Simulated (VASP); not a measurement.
# Ta3Rh (Pm-3m) in VASP: further runs, part 3 of 3

VASP 6.6.1.

**7. Relaxation of cell and atoms, PBEsol**

This run uses another cell than the first one, of 21.15 Å³/atom, 1.265 times its volume.

INCAR

```
SYSTEM = Ta3Rh
  PREC = Accurate
  ENCUT = 500
  EDIFF = 1E-7
  ISMEAR = -1
  SIGMA = 0.05
  LREAL = .False.
  LASPH = .True.
  NELM = 120
  ALGO = Normal
  ISIF = 3
  LWAVE = .False.
  LCHARG = .False.
  GGA = PS
  IBRION = 2
  NSW = 60
  EDIFFG = -0.02
  GGA_COMPAT = .False.
  NELMIN = 4
```

KPOINTS

```
regular mesh
0
Gamma
  5 5 5
  0 0 0
```

POSCAR

```
Ta3Rh
1.0
    4.3900000000      0.0000000000      0.0000000000
    0.0000000000      4.3900000000      0.0000000000
    0.0000000000      0.0000000000      4.3900000000
Rh Ta
1 3
Direct
    0.0000000000      0.0000000000      0.0000000000
    0.0000000000      0.5000000000      0.5000000000
    0.5000000000      0.0000000000      0.5000000000
    0.5000000000      0.5000000000      0.0000000000
```

Potentials or basis: VASP PAW PBE potentials, release 64 (Rh_pv, Ta_pv).

Command:

```bash
$ cat potpaw_PBE.64/Rh_pv/POTCAR potpaw_PBE.64/Ta_pv/POTCAR > POTCAR
$ mpirun -np 1 vasp_std > vasp.out
```

OUTCAR:

```text
SYSTEM = Ta3Rh
   PREC = Accurate
   ENCUT = 500
   EDIFF = 1E-7
   ISMEAR = -1
   LREAL = .False.
   LASPH = .True.
   NELM = 120
   ISIF = 3
   GGA = PS
   IBRION = 2
   NSW = 60
   EDIFFG = -0.02
   NELMIN = 4

 ion  position               nearest neighbor table
   1  0.000  0.000  0.000-   2 3.10   3 3.10   4 3.10   2 3.10   3 3.10   2 3.10   4 3.10   2 3.10
                             3 3.10   4 3.10   3 3.10   4 3.10
   2  0.000  0.500  0.500-   1 3.10   3 3.10   4 3.10   1 3.10   4 3.10   1 3.10   3 3.10   1 3.10
                             3 3.10   4 3.10   4 3.10   3 3.10
   3  0.500  0.000  0.500-   1 3.10   2 3.10   4 3.10   1 3.10   4 3.10   2 3.10   4 3.10   4 3.10
                             1 3.10   2 3.10   1 3.10   2 3.10
   4  0.500  0.500  0.000-   1 3.10   2 3.10   3 3.10   2 3.10   3 3.10   1 3.10   3 3.10   3 3.10
                             1 3.10   2 3.10   2 3.10   1 3.10

  LATTYP: Found a simple cubic cell.
 ALAT       =     4.3900000000

  Lattice vectors:

 A1 = (   4.3900000000,   0.0000000000,   0.0000000000)
 A2 = (   0.0000000000,   4.3900000000,   0.0000000000)
 A3 = (   0.0000000000,   0.0000000000,   4.3900000000)

Analysis of symmetry for initial positions (statically):
=====================================================================
 Subroutine PRICEL returns:
 Original cell was already a primitive cell.

 Routine SETGRP: Setting up the symmetry group for a
 simple cubic supercell.

 Subroutine GETGRP returns: Found 48 space group operations
 (whereof 48 operations were pure point group operations)
 out of a pool of 48 trial point group operations.

The static configuration has the point symmetry O_h .

Analysis of symmetry for dynamics (positions and initial velocities):
=====================================================================
 Subroutine PRICEL returns:
 Original cell was already a primitive cell.

 Routine SETGRP: Setting up the symmetry group for a
 simple cubic supercell.

 Subroutine GETGRP returns: Found 48 space group operations
 (whereof 48 operations were pure point group operations)
[... 115 lines left out ...]
   LORBIT       =      0    0 simple, 1 ext, 2 COOP (PROOUT), +10 PAW based schemes
   GGA     = PS    functional components
   LHFCALC =     F    Hartree Fock is set to
   AEXX    =    0.0000 exact exchange contribution
   IVDW    =     0    specifies the selected vdW correction
   LEPSILON=     F    determine dielectric tensor
   LRPA    =     F    only Hartree local field effects (RPA)
 conjugate gradient relaxation of ions
 non-spin polarized calculation
  energy-cutoff  :      500.00
  volume of cell :       84.60
 maximum number of plane-waves:      2164
   NGX = 17   NGY = 17   NGZ = 17

--------------------------------------- Ionic step        1  -------------------------------------------

 number of electron      48.0000026 magnetization

 Free energy of the ion-electron system (eV)
  ---------------------------------------------------
  ext. energy  EPLUGINS =         0.00000000
  ---------------------------------------------------
  free energy    TOTEN  =       -43.85616104 eV

  energy without entropy =      -43.80353380  energy(sigma->0) =      -43.82984742

------------------------ aborting loop because EDIFF is reached ----------------------------------------

  FORCE on cell =-STRESS in cart. coord.  units (eV):
  Direction    XX          YY          ZZ          XY          YZ          ZX
  --------------------------------------------------------------------------------------
  -------------------------------------------------------------------------------------
  Total      -17.1848204    -17.1848204    -17.1848204      0.0000000      0.0000000      0.0000000
  in kB     -325.4333220   -325.4333220   -325.4333220      0.0000000      0.0000000      0.0000000
  external PRESSURE =    -325.4333220 kB  Pullay stress =       0.0000000 kB
[... 25 lines left out ...]
--------------------------------------- Ionic step        2  -------------------------------------------

 number of electron      47.9999999 magnetization

 E-fermi :  12.9697     XC(G=0): -15.8024

 val. band max:       12.9543738893   @ k =   0.2000   0.2000   0.2000
 cond. band min:      13.0484098380   @ k =   0.4000   0.4000   0.2000
 fundamental gap:      0.0940359488
 Fermi energy:        12.9696904330

 k-point     1 :       0.0000    0.0000    0.0000
  band No.  band energies     occupation
      1     -34.9669      2.00000
      2     -34.9669      2.00000
      3     -34.9669      2.00000
      4     -22.7496      2.00000
      5     -22.7496      2.00000
      6     -22.7496      2.00000
[... 412 lines left out ...]
--------------------------------------- Ionic step        5  -------------------------------------------

 number of electron      48.0000003 magnetization

 Free energy of the ion-electron system (eV)
  ---------------------------------------------------
  ext. energy  EPLUGINS =         0.00000000
  ---------------------------------------------------
  free energy    TOTEN  =       -46.05858353 eV

  energy without entropy =      -46.01333247  energy(sigma->0) =      -46.03595800

 E-fermi :   6.9198     XC(G=0): -13.0999

 val. band max:        6.8730323006   @ k =   0.4000   0.2000   0.2000
 cond. band min:       6.9466820067   @ k =   0.4000   0.2000   0.2000
 fundamental gap:      0.0736497061
 Fermi energy:         6.9197746502

 k-point     1 :       0.0000    0.0000    0.0000
  band No.  band energies     occupation
      1     -39.3050      2.00000
      2     -39.3050      2.00000
      3     -39.3050      2.00000
      4     -27.4586      2.00000
      5     -27.4586      2.00000
      6     -27.4586      2.00000
[... 330 lines left out ...]
  FREE ENERGIE OF THE ION-ELECTRON SYSTEM (eV)
  ---------------------------------------------------
  free  energy   TOTEN  =       -46.0585835282 eV

  energy  without entropy=      -46.0133324721  energy(sigma->0) =      -46.03595800

 reached required accuracy - stopping structural energy minimisation
```

OSZICAR:

```text
N       E                     dE             d eps       ncg     rms          rms(c)
DAV:   1     0.468008624263E+03    0.46801E+03   -0.27138E+04   568   0.170E+03
DAV:   2    -0.275488175974E+02   -0.49556E+03   -0.48536E+03   604   0.500E+02
DAV:   3    -0.463010313379E+02   -0.18752E+02   -0.17827E+02   716   0.847E+01
[... 61 lines left out ...]
DAV:   5    -0.460584697354E+02    0.76073E-03   -0.51021E-03   660   0.496E-01    0.198E-01
DAV:   6    -0.460585840609E+02   -0.11433E-03   -0.60515E-04   632   0.175E-01    0.282E-02
DAV:   7    -0.460585828905E+02    0.11704E-05   -0.22036E-05   716   0.291E-02    0.186E-02
DAV:   8    -0.460585835439E+02   -0.65341E-06   -0.94709E-07   596   0.744E-03    0.499E-03
DAV:   9    -0.460585835282E+02    0.15681E-07   -0.52441E-07   564   0.518E-03
   5 F= -.46058584E+02 E0= -.46035958E+02  d E =-.220242E+01
```

CONTCAR:

```text
Ta3Rh
   1.00000000000000
     4.0596312462775952   -0.0000000000000000    0.0000000000000000
     0.0000000000000000    4.0596312462775952   -0.0000000000000000
     0.0000000000000000    0.0000000000000000    4.0596312462775952
  Rh              Ta
     1     3
Direct
     0.0000000000000000    0.0000000000000000    0.0000000000000000
     0.0000000000000000    0.5000000000000000    0.5000000000000000
     0.5000000000000000    0.0000000000000000    0.5000000000000000
     0.5000000000000000    0.5000000000000000    0.0000000000000000

  0.00000000E+00  0.00000000E+00  0.00000000E+00
  0.00000000E+00  0.00000000E+00  0.00000000E+00
  0.00000000E+00  0.00000000E+00  0.00000000E+00
  0.00000000E+00  0.00000000E+00  0.00000000E+00
```

Run time: 2.9 min. Hardware: 1 thread of Intel Xeon 8259CL, shared host; peak memory 0.2 GiB.

Results:

```yaml
Free_energy: -46.0586 eV
Relaxed_volume: 16.73 Å³/atom
Relaxed_cell: a = 4.060 Å, b = 4.060 Å, c = 4.060 Å, α = 90.00°, β = 90.00°, γ = 90.00°
Space_group_after_relaxing_to_0.05_Å: Pm-3m (No. 221)
Energy_gained_by_relaxing: 550.6 meV/atom
Ionic_steps: 5
Pressure_after_relaxing: 0.1 GPa
Band_gap_on_the_k_mesh: zero (band 24 reaches 8.17 eV, above the bottom of band 25 at 6.31 eV)
```

The path:
| step | energy change (eV) | largest force (eV/Å) | pressure (GPa) | volume (Å³) |
| --- | --- | --- | --- | --- |
| 1 | 0.0000 | 0.0000 | -32.54 | 84.60 |
| 2 | 11.7553 | 0.0000 | 265.61 | 42.15 |
| 3 | -2.1374 | 0.0000 | -7.88 | 69.49 |
| 4 | -2.1905 | 0.0000 | -3.50 | 68.01 |
| 5 | -2.2024 | 0.0000 | 0.10 | 66.91 |

Final structure:
```
CELL_PARAMETERS angstrom
4.05963 0.00000 0.00000
0.00000 4.05963 0.00000
0.00000 0.00000 4.05963
ATOMIC_POSITIONS crystal
Rh 0.00000 0.00000 0.00000
Ta 0.00000 0.50000 0.50000
Ta 0.50000 0.00000 0.50000
Ta 0.50000 0.50000 0.00000
```

Levels at points of the mesh, in eV from the Fermi level:
```csv
k point,band 21,band 22,band 23,band 24,band 25,band 26,band 27,band 28
"(0.00, 0.00, 0.00)",-0.75,-0.75,1.13,1.13,3.36,3.36,3.36,4.34
```

Caveat: the volume moved by over 15 % at a fixed basis, so the end points are rough; the PAW data sets were made with another functional, which shifts forces and pressure a little; spin-orbit coupling is left out, which moves the levels of the heavy elements.

**8. Overview**

| task | cell | k mesh | gap on the mesh (eV) | pressure (GPa) |
| --- | --- | --- | --- | --- |
| single point | a = 4.059 Å, 4 atoms | 5 × 5 × 5 | none | 0.2 |
| single point | a = 4.029 Å, 4 atoms | 6 × 6 × 6 | none | 4.9 |
| single point | a = 4.057 Å, 4 atoms | 6 × 6 × 6 | none | 0.2 |
| single point | a = 4.084 Å, 4 atoms | 6 × 6 × 6 | none | -4.1 |
| relaxation of cell and atoms | relaxed from a = 4.390 Å, 4 atoms | 5 × 5 × 5 | none | 0.1 |

Alike in all rows: level PBEsol; potentials or basis VASP PAW PBE potentials, release 64 (Rh_pv, Ta_pv); no spin polarisation; cutoff (eV) 500; smearing fermi-dirac 0.05 eV.

Caveats: the PAW data sets were made with another functional, which shifts forces and pressure a little; spin-orbit coupling is left out, which moves the levels of the heavy elements; the volume moved by over 15 % at a fixed basis, so the end points are rough (some runs).

Total energies depend on the potentials used, so only differences within one code and one set of settings carry meaning.
